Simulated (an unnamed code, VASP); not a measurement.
Two plane-wave programs on MgIBr

```
CELL_PARAMETERS angstrom
3.99242 0.00000 0.00000
-1.99621 3.45753 0.00000
0.00000 0.00000 32.00000
ATOMIC_POSITIONS crystal
Mg 0.00000 0.00000 0.50299
Br 0.33333 0.66667 0.54832
I 0.66667 0.33333 0.44869
```

The cell was built by a generator and needn't be a form met in nature.

Alike in both runs: functional PBE; dispersion D3(BJ); k mesh 6 × 6 × 1; occupations gaussian, width 0.1 eV; no spin polarisation.

The unnamed code relaxed the structure, and its values are those at the end. VASP's run is a single point on that final structure, the one shown.

```csv
,VASP,unnamed code
version,VASP 6.6.1,unnamed code
potentials or method,"VASP PAW PBE potentials, release 64 (Mg, Br, I)","scalar-relativistic, plane waves, PAW"
plane-wave cutoff (eV),520,420
valence electrons in the cell,16,34
```

|  | VASP | unnamed code | unnamed code less VASP |
| --- | --- | --- | --- |
| gap on the k mesh at the Fermi level (eV) | 3.55 | 3.57 | +0.015 |
| least direct gap on the mesh (eV) | 3.55 | 3.57 | +0.015 |
| rms of the force components (eV/Å) | 0.005 | 0.000 | -0.0052 |

The two sets of potentials don't hold the same shells in valence.

Caveats: spin-orbit coupling is left out, which moves the levels of the heavy elements.
